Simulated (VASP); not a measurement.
# Dy5C in VASP: a series of runs

The runs below take Dy5C through single point, relaxation of cell and atoms, with PBE.

Everything below comes from runs of VASP 6.6.1. Logs are shortened: lines on timing, memory, paths and dates and some standing lists are left out, and cuts for length are marked.

### 1 The cell of the first run

The structure is orthorhombic, space group Pmmm (No. 47). The conventional cell has a = 3.367 Å, b = 8.320 Å, c = 8.439 Å, α = 90.00°, β = 90.00°, γ = 90.00°. Within 4.1 Å of Dy (site symmetry mm2) lie 7 Dy at 3.09 to 3.75 Å. Within 4.0 Å of Dy (site symmetry m2m) lie 7 Dy at 3.05 to 3.75 Å. Dy (site symmetry mmm) has 10 Dy at 3.13 to 3.37 Å within 4.1 Å. Within 4.5 Å of C (site symmetry mmm) lie 2 C at 3.37 Å and 8 Dy at 4.44 to 4.49 Å.

The cell was generated, and may not be a known phase.

### 2 Single point, PBE

File INCAR:

```
SYSTEM = Dy5C
  PREC = Accurate
  ENCUT = 600
  EDIFF = 1E-6
  ISMEAR = 0
  SIGMA = 0.2
  LREAL = .FALSE.
  LASPH = .TRUE.
  NELM = 200
  ALGO = Normal
  ISIF = 2
  LWAVE = .FALSE.
  LCHARG = .FALSE.
  GGA = PE
  NBANDS = 34
  GGA_COMPAT = .FALSE.
  LMAXMIX = 6
```

File KPOINTS:

```
regular mesh
0
G
  5 3 3
  0 0 0
```

File POSCAR:

```
Dy5C
1.0
    3.3665117829      0.0000000000      0.0000000000
    0.0000000000      8.3204915851      0.0000000000
    0.0000000000      0.0000000000      8.4389610015
Dy C
5 1
Direct
    0.0000000000      0.0000000000      0.8167010094
    0.0000000000      0.0000000000      0.1832989906
    0.0000000000      0.3169596787      0.5000000000
    0.0000000000      0.6830403213      0.5000000000
    0.5000000000      0.0000000000      0.5000000000
    0.0000000000      0.5000000000      0.0000000000
```

Potentials or basis: VASP PAW PBE potentials, release 64 (Dy_3, C), 4f in core.

The run is started by

```bash
> cat potpaw_PBE.64/Dy_3/POTCAR potpaw_PBE.64/C/POTCAR > POTCAR
> mpirun -np 1 vasp_std > vasp.out
```

OUTCAR:

```text
SYSTEM = Dy5C
   PREC = Accurate
   ENCUT = 600
   EDIFF = 1E-6
   ISMEAR = 0
   LREAL = .FALSE.
   LASPH = .TRUE.
   NELM = 200
   ISIF = 2
   GGA = PE

 ion  position               nearest neighbor table
   1  0.000  0.000  0.817-   2 3.09   5 3.16   5 3.16   3 3.75   4 3.75
   2  0.000  0.000  0.183-   1 3.09   5 3.16   5 3.16   3 3.75   4 3.75
   3  0.000  0.317  0.500-   4 3.05   5 3.13   5 3.13   2 3.75   1 3.75
   4  0.000  0.683  0.500-   3 3.05   5 3.13   5 3.13   2 3.75   1 3.75
   5  0.500  0.000  0.500-   3 3.13   4 3.13   3 3.13   4 3.13   1 3.16   2 3.16   1 3.16   2 3.16

   6  0.000  0.500  0.000-

  LATTYP: Found a simple orthorhombic cell.
 ALAT       =     3.3665117829
 B/A-ratio  =     2.4715468478
 C/A-ratio  =     2.5067374023

  Lattice vectors:

 A1 = (   3.3665117829,   0.0000000000,   0.0000000000)
 A2 = (   0.0000000000,   8.3204915851,   0.0000000000)
 A3 = (   0.0000000000,   0.0000000000,   8.4389610015)

Analysis of symmetry for initial positions (statically):
=====================================================================
 Subroutine PRICEL returns:
 Original cell was already a primitive cell.

 Routine SETGRP: Setting up the symmetry group for a
 simple orthorhombic supercell.

 Subroutine GETGRP returns: Found  8 space group operations
 (whereof  8 operations were pure point group operations)
 out of a pool of  8 trial point group operations.

The static configuration has the point symmetry D_2h.

Analysis of symmetry for dynamics (positions and initial velocities):
=====================================================================
 Subroutine PRICEL returns:
 Original cell was already a primitive cell.

 Routine SETGRP: Setting up the symmetry group for a
 simple orthorhombic supercell.

 Subroutine GETGRP returns: Found  8 space group operations
 (whereof  8 operations were pure point group operations)
 out of a pool of  8 trial point group operations.

The dynamic configuration has the point symmetry D_2h.

 Subroutine INISYM returns: Found  8 space group operations
 (whereof  8 operations are pure point group operations),
 and found     1 'primitive' translations

----------------------------------------------------------------------------------------

                                     Primitive cell

  volume of cell :     236.3840

  direct lattice vectors                    reciprocal lattice vectors
     3.366511783  0.000000000  0.000000000     0.297043368  0.000000000  0.000000000
     0.000000000  8.320491585  0.000000000     0.000000000  0.120185207  0.000000000
     0.000000000  0.000000000  8.438961001     0.000000000  0.000000000  0.118498000

  length of vectors
     3.366511783  8.320491585  8.438961001     0.297043368  0.120185207  0.118498000

  position of ions in fractional coordinates (direct lattice)
     0.000000000  0.000000000  0.816701009
     0.000000000  0.000000000  0.183298991
     0.000000000  0.316959679  0.500000000
     0.000000000  0.683040321  0.500000000
     0.500000000  0.000000000  0.500000000
     0.000000000  0.500000000  0.000000000

  ion indices of the primitive-cell ions
   primitive index   ion index
                 1           1
                 2           2
                 3           3
                 4           4
                 5           5
                 6           6

----------------------------------------------------------------------------------------

 KPOINTS: regular mesh

Automatic generation of k-mesh.
 Grid dimensions read from file:
 generate k-points for:    5    3    3

 Generating k-lattice:

  Cartesian coordinates                     Fractional coordinates (reciprocal lattice)
     0.059408674  0.000000000  0.000000000     0.200000000  0.000000000  0.000000000
     0.000000000  0.040061736  0.000000000     0.000000000  0.333333333  0.000000000
     0.000000000  0.000000000  0.039499333     0.000000000  0.000000000  0.333333333

  Length of vectors
     0.059408674  0.040061736  0.039499333

  Shift w.r.t. Gamma in fractional coordinates (k-lattice)
     0.000000000  0.000000000  0.000000000

 Subroutine IBZKPT returns following result:
 ===========================================

 Found     12 irreducible k-points:

 Following reciprocal coordinates:
            Coordinates               Weight
  0.000000  0.000000  0.000000      1.000000
  0.200000  0.000000  0.000000      2.000000
  0.400000  0.000000  0.000000      2.000000
  0.000000  0.333333  0.000000      2.000000
  0.200000  0.333333  0.000000      4.000000
  0.400000  0.333333  0.000000      4.000000
  0.000000  0.000000  0.333333      2.000000
  0.200000  0.000000  0.333333      4.000000
  0.400000  0.000000  0.333333      4.000000
  0.000000  0.333333  0.333333      4.000000
  0.200000  0.333333  0.333333      8.000000
  0.400000  0.333333  0.333333      8.000000
   k-points           NKPTS =     12   k-points in BZ     NKDIM =     12   number of bands    NBANDS=     34
   number of dos      NEDOS =    301   number of ions     NIONS =      6
   total plane-waves  NPLWV = 137200
   dimension x,y,z NGX =    28 NGY =   70 NGZ =   70
   dimension x,y,z NGXF=    56 NGYF=  140 NGZF=  140
   ions per type =               5   1
   NGX,Y,Z   is equivalent  to a cutoff of  13.83, 13.99, 13.79 a.u.
   NGXF,Y,Z  is equivalent  to a cutoff of  27.65, 27.97, 27.58 a.u.
 SYSTEM =  Dy5C
   PREC   = accura    normal or accurate (medium, high low for compatibility)
   ISTART =      0    job   : 0-new  1-cont  2-samecut
   ICHARG =      2    charge: 1-file 2-atom 10-const
   ISPIN  =      1    spin polarized calculation?
   LNONCOLLINEAR =      F non collinear calculations
   LSORBIT =      F    spin-orbit coupling
   LASPH  =      T    aspherical Exc in radial PAW
   ENCUT  =  600.0 eV  44.10 Ry    6.64 a.u.   6.72 16.62 16.85*2*pi/ulx,y,z
   NELM   =    200;   NELMIN=  2; NELMDL= -5     # of ELM steps
   EDIFF  = 0.1E-05   stopping-criterion for ELM
   LREAL  =      F    real-space projection
[... 7 lines left out ...]
   TEBEG  =    0.0;   TEEND  =   0.0 temperature during run
   PSTRESS=    0.0 pullay stress
   NELECT =      49.0000    total number of electrons
   NUPDOWN=      -1.0000    fix difference up-down
   EMIN   =  10.00;   EMAX   =-10.00  energy-range for DOS
   EFERMI =   0.00;   METHOD = LEGACY
   ISMEAR =     0;   SIGMA  =   0.20  broadening in eV -4-tet -1-fermi 0-gaus
   EFERMI_NEDOS =   21; number of points for ismear=-14 and -15
   IALGO  =     38    algorithm
   IMIX   =      4    mixing-type and parameters
     AMIX     =   0.40;   BMIX     =  1.00
     AMIX_MAG =   1.60;   BMIX_MAG =  1.00
  volume/ion in A,a.u.               =      39.40       265.87
  Fermi-wavevector in a.u.,A,eV,Ry     =   0.968874  1.830907 12.772029  0.938718
  Thomas-Fermi vector in A             =   2.098880
   LORBIT       =      0    0 simple, 1 ext, 2 COOP (PROOUT), +10 PAW based schemes
   GGA     = PE    functional components
   LHFCALC =     F    Hartree Fock is set to
   AEXX    =    0.0000 exact exchange contribution
   IVDW    =     0    specifies the selected vdW correction
   LEPSILON=     F    determine dielectric tensor
   LRPA    =     F    only Hartree local field effects (RPA)
 non-spin polarized calculation
 Gauss-broadening in eV      SIGMA  =   0.20
  energy-cutoff  :      600.00
  volume of cell :      236.38
 maximum number of plane-waves:      7917
 NGX is ok and might be reduce to    28
   NGX = 13   NGY = 33   NGZ = 33

 number of electron      49.0000000 magnetization

 Free energy of the ion-electron system (eV)
  ---------------------------------------------------
  ext. energy  EPLUGINS =         0.00000000
  ---------------------------------------------------
  free energy    TOTEN  =       -20.12221544 eV

  energy without entropy =      -19.93117998  energy(sigma->0) =      -20.02669771

 E-fermi :   1.0435     XC(G=0):  -8.1837

 val. band max:        1.0281162417   @ k =   0.0000   0.3333   0.3333
 cond. band min:       1.0755488544   @ k =   0.4000   0.0000   0.3333
 fundamental gap:      0.0474326127
 Fermi energy:         1.0435492122

 k-point     1 :       0.0000    0.0000    0.0000
  band No.  band energies     occupation
      1     -23.1151      2.00000
      2     -23.0057      2.00000
      3     -22.8809      2.00000
      4     -22.8406      2.00000
      5     -22.8218      2.00000
      6     -22.6944      2.00000
[... 26 lines left out ...]
     33       2.6580      0.00000
     34       3.4455      0.00000

 k-point     2 :       0.2000    0.0000    0.0000
  band No.  band energies     occupation
      1     -23.1343      2.00000
      2     -22.9805      2.00000
      3     -22.8541      2.00000
      4     -22.8115      2.00000
      5     -22.8003      2.00000
      6     -22.6754      2.00000
[... 26 lines left out ...]
     33       2.5404      0.00000
     34       2.8108      0.00000

 k-point     3 :       0.4000    0.0000    0.0000
  band No.  band energies     occupation
      1     -23.1815      2.00000
      2     -22.9413      2.00000
      3     -22.9387      2.00000
      4     -22.9247      2.00000
      5     -22.8929      2.00000
      6     -22.8878      2.00000
[... 26 lines left out ...]
     33       2.7111      0.00000
     34       2.7726      0.00000
[... 260 lines left out ...]
 k-point    11 :       0.2000    0.3333    0.3333
  band No.  band energies     occupation
      1     -23.1300      2.00000
      2     -23.0960      2.00000
      3     -22.8639      2.00000
      4     -22.7833      2.00000
      5     -22.7525      2.00000
      6     -22.7005      2.00000
[... 26 lines left out ...]
     33       2.6399      0.00000
     34       2.7206      0.00000

 k-point    12 :       0.4000    0.3333    0.3333
  band No.  band energies     occupation
      1     -23.0741      2.00000
      2     -23.0125      2.00000
      3     -22.9801      2.00000
      4     -22.9506      2.00000
      5     -22.8704      2.00000
      6     -22.8277      2.00000
[... 26 lines left out ...]
     33       2.7230      0.00000
     34       3.0071      0.00000

------------------------ aborting loop because EDIFF is reached ----------------------------------------

  FORCE on cell =-STRESS in cart. coord.  units (eV):
  Direction    XX          YY          ZZ          XY          YZ          ZX
  --------------------------------------------------------------------------------------
  -------------------------------------------------------------------------------------
  Total        0.3681341      1.1106976      0.3564075     -0.0000000      0.0000000      0.0000000
  in kB        2.4951604      7.5281507      2.4156798     -0.0000000      0.0000000      0.0000000
  external PRESSURE =       4.1463303 kB  Pullay stress =       0.0000000 kB

 VOLUME and BASIS-vectors are now :
 -----------------------------------------------------------------------------
  energy-cutoff  :      600.00
  volume of cell :      236.38
      direct lattice vectors                 reciprocal lattice vectors
     3.366511783  0.000000000  0.000000000     0.297043368  0.000000000  0.000000000
     0.000000000  8.320491585  0.000000000     0.000000000  0.120185207  0.000000000
     0.000000000  0.000000000  8.438961001     0.000000000  0.000000000  0.118498000

 POSITION                                       TOTAL-FORCE (eV/Angst)
 -----------------------------------------------------------------------------------
      0.00000      0.00000      6.89211         0.000000      0.000000      0.018126
      0.00000      0.00000      1.54685         0.000000      0.000000     -0.018126
      0.00000      2.63726      4.21948         0.000000     -0.013687     -0.000000
      0.00000      5.68323      4.21948         0.000000      0.013687     -0.000000
      1.68326      0.00000      4.21948         0.000000      0.000000     -0.000000
      0.00000      4.16025      0.00000         0.000000      0.000000     -0.000000
 -----------------------------------------------------------------------------------
    total drift:                               -0.000000      0.000000      0.000000

  FREE ENERGIE OF THE ION-ELECTRON SYSTEM (eV)
  ---------------------------------------------------
  free  energy   TOTEN  =       -20.1222154368 eV

  energy  without entropy=      -19.9311799769  energy(sigma->0) =      -20.02669771
```

Run time: 1.7 min. Hardware: 1 thread of Intel Xeon 6975P-C (Granite Rapids), shared host; peak memory 0.4 GiB.

Results:

- Free energy: -20.1222 eV
- Pressure: 0.4 GPa
- Largest force: 0.018 eV/Å
- Band gap on the k mesh: zero (an odd number of electrons rules out a gap without spin polarisation)

Forces on the atoms (eV/Å):
```
Dy   0.000  0.000  0.018
Dy   0.000  0.000 -0.018
Dy   0.000 -0.014  0.000
Dy   0.000  0.014  0.000
Dy   0.000  0.000  0.000
C    0.000  0.000  0.000
```

Stress tensor (GPa, compression positive):
```
0.25 0.00 0.00
0.00 0.75 0.00
0.00 0.00 0.24
```

Caveat: the k points lie up to 0.37 Å⁻¹ apart, too coarse for converged energies and pressures of a metal; spin-orbit coupling is left out, which moves the levels of the heavy elements; the 4f electrons are frozen in the core, so they carry no moment and show no levels.

### 3 Single point, PBE

This run uses another cell than the first one, of 35.93 Å³/atom.

File INCAR:

```
SYSTEM = Dy5C
ALGO = Normal ; EDIFF = 1E-6
ENCUT = 600 ; GGA = PE
GGA_COMPAT = .FALSE. ; ISIF = 2
ISMEAR = 0 ; LASPH = .TRUE.
LCHARG = .FALSE. ; LMAXMIX = 6
LREAL = .FALSE. ; LWAVE = .FALSE.
NBANDS = 34 ; NELM = 200
PREC = Accurate ; SIGMA = 0.2
```

File KPOINTS:

```
k-points
0
G
  3 3 4
  0 0 0
```

File POSCAR:

```
Dy5C
1.0
    6.7078617389      0.0000000000      0.0000000000
    0.0000000000      6.7078617389      0.0000000000
    0.0000000000      0.0000000000      4.7907986649
Dy C
5 1
Direct
    0.2490367127      0.2490367127      0.0000000000
    0.7509632873      0.7509632873      0.0000000000
    0.7509632873      0.2490367127      0.0000000000
    0.2490367127      0.7509632873      0.0000000000
    0.0000000000      0.0000000000      0.5000000000
    0.0000000000      0.0000000000      0.0000000000
```

Potentials or basis: VASP PAW PBE potentials, release 64 (Dy_3, C), 4f in core.

The run is started by

```bash
> cat potpaw_PBE.64/Dy_3/POTCAR potpaw_PBE.64/C/POTCAR > POTCAR
> mpirun -np 1 vasp_std > vasp.out
```

It took 45 s on 1 thread of Intel Xeon 6975P-C (Granite Rapids), shared host; peak memory 0.36 GiB.

The run converged. Its results:

| Item | Value |
| --- | --- |
| Free energy | -27.8545 eV |
| Pressure | 0.8 GPa |
| Largest force | 0.015 eV/Å |
| Band gap on the k mesh | zero (an odd number of electrons rules out a gap without spin polarisation) |

Forces in eV/Å, atoms in the order of the input:
```
Dy   0.011  0.011  0.000
Dy  -0.011 -0.011  0.000
Dy  -0.011  0.011  0.000
Dy   0.011 -0.011  0.000
Dy   0.000  0.000  0.000
C    0.000  0.000  0.000
```

Stress tensor (GPa, compression positive):
```
1.05 0.00 0.00
0.00 1.05 0.00
0.00 0.00 0.33
```

Levels at points of the mesh, in eV from the Fermi level:
```csv
k point,band 21,band 22,band 23,band 24,band 25,band 26,band 27,band 28
"(0.00, 0.00, 0.00)",-0.80,-0.69,-0.41,-0.16,-0.16,-0.09,-0.09,-0.02
"(0.00, 0.00, 0.50)",-1.16,-1.09,-0.33,0.04,0.51,0.51,0.53,1.03
```

Caveat: spin-orbit coupling is left out, which moves the levels of the heavy elements; the 4f electrons are frozen in the core, so they carry no moment and show no levels. Spin polarisation is off, so any magnetic state and its effect on volume and gap are missing.

### 4 Relaxation of cell and atoms, PBE

This run uses another cell than the first one, of 23.29 Å³/atom.

File INCAR:

```
SYSTEM = Dy5C
PREC = Accurate
ENCUT = 600
EDIFF = 1E-7
ISMEAR = 0
SIGMA = 0.2
LREAL = .False.
LASPH = .True.
NELM = 200
ALGO = Normal
ISIF = 3
LWAVE = .False.
LCHARG = .False.
GGA = PE
IBRION = 2
NSW = 36
EDIFFG = -0.08
GGA_COMPAT = .False.
NELMIN = 4
LMAXMIX = 6
```

File KPOINTS:

```
Automatic mesh
0
Gamma
  3 3 4
  0 0 0
```

File POSCAR:

```
Dy5C
1.0
    5.6630778800      0.0000000000      0.0000000000
    0.0000000000      5.6630778800      0.0000000000
    0.0000000000      0.0000000000      4.3579986800
Dy C
5 1
Direct
    0.2321849800      0.2321849800      0.0000000000
    0.7678150200      0.7678150200      0.0000000000
    0.7678150200      0.2321849800      0.0000000000
    0.2321849800      0.7678150200      0.0000000000
    0.0000000000      0.0000000000      0.5000000000
    0.0000000000      0.0000000000      0.0000000000
```

The run is started by

```bash
> cat potpaw_PBE.64/Dy_3/POTCAR potpaw_PBE.64/C/POTCAR > POTCAR
> mpirun -np 1 vasp_std > vasp.out
```

It took 17 min on 1 thread of Intel Xeon Platinum 8259CL at 2.50GHz (Skylake/Cascade Lake), shared host; peak memory 0.32 GiB.

Results (log left out):

```yaml
Free_energy: -27.8670 eV
Relaxed_volume: 37.07 Å³/atom
Relaxed_cell: a = 6.816 Å, b = 6.816 Å, c = 4.788 Å, α = 90.00°, β = 90.00°, γ = 90.00°
Space_group_after_relaxing_to_0.1_Å: P4/mmm (No. 123)
Energy_gained_by_relaxing: 2017.9 meV/atom
Ionic_steps: 15
Pressure_after_relaxing: 0.0 GPa
Band_gap_on_the_k_mesh: zero (an odd number of electrons rules out a gap without spin polarisation)
```

Step by step:
```tsv
step	energy change (eV)	largest force (eV/Å)	pressure (GPa)	volume (Å³)
1	0.0000	13.6022	54.03	139.76
2	-3.4524	1.7072	-4.31	361.93
3	-4.9064	1.9871	-4.68	326.58
4	-6.3500	2.2865	-4.88	296.06
5	-10.7810	2.3573	-1.20	208.67
6	-10.8552	0.3059	9.01	172.03
7	-11.1654	1.7872	1.91	192.27
8	-11.2007	1.5054	3.26	187.21
9	-11.1983	1.5678	2.96	188.25
10	-11.6946	1.2411	0.46	204.29
11	-11.8986	0.9508	-1.55	222.26
12	-12.0777	0.1718	0.41	215.86
13	-12.0796	0.0731	0.66	215.15
14	-12.1013	0.0337	0.30	218.89
15	-12.1073	0.0006	-0.02	222.40
```

Final structure:
```
CELL_PARAMETERS angstrom
6.81556 0.00000 0.00000
0.00000 6.81556 0.00000
0.00000 0.00000 4.78779
ATOMIC_POSITIONS crystal
Dy 0.24687 0.24687 0.00000
Dy 0.75313 0.75313 0.00000
Dy 0.75313 0.24687 0.00000
Dy 0.24687 0.75313 0.00000
Dy 0.00000 0.00000 0.50000
C 0.00000 0.00000 0.00000
```

Levels at points of the mesh, in eV from the Fermi level:
| k point | band 22 | band 23 | band 24 | band 25 | band 26 | band 27 |
| --- | --- | --- | --- | --- | --- | --- |
| (0.00, 0.00, 0.00) | -0.65 | -0.41 | -0.15 | -0.15 | -0.14 | -0.14 |
| (0.00, 0.00, 0.50) | -1.06 | -0.29 | 0.08 | 0.49 | 0.49 | 0.52 |

Caveat: the k points lie up to 0.33 Å⁻¹ apart in the final cell, too coarse for converged energies and pressures of a metal; the volume moved by over 15 % at a fixed basis, so the end points are rough; the highest band is partly filled, so the run has too few bands; spin-orbit coupling is left out, which moves the levels of the heavy elements; the 4f electrons are frozen in the core, so they carry no moment and show no levels.

### 5 Summary

```tsv
task	cell	k mesh	gap on the mesh (eV)	pressure (GPa)	largest force (eV/Å)
single point	a = 3.367, b = 8.320, c = 8.439 Å, 6 atoms, atomic positions A	5 × 3 × 3	none	0.4	0.02
single point	a = 6.708, b = 6.708, c = 4.791 Å, 6 atoms, atomic positions B	3 × 3 × 4	none	0.8	0.01
relaxation of cell and atoms	relaxed from a = 5.663, b = 5.663, c = 4.358 Å, 6 atoms, atomic positions C	3 × 3 × 4	none	0.0	-
```

Alike in all rows: level PBE; potentials or basis VASP PAW PBE potentials, release 64 (Dy_3, C), 4f in core; no spin polarisation; cutoff (eV) 600; smearing gaussian 0.2 eV.

Caveats: some runs use coarse meshes; spin-orbit coupling is left out, which moves the levels of the heavy elements; the 4f electrons are frozen in the core, so they carry no moment and show no levels; the volume moved by over 15 % at a fixed basis, so the end points are rough (at least some runs); the highest band is partly filled, so the run has too few bands (at least some runs).

Total energies depend on the potentials used, so only differences within one code and one set of settings carry meaning.

The gap in the log of VASP goes by the Fermi energy; the results here count the filled bands.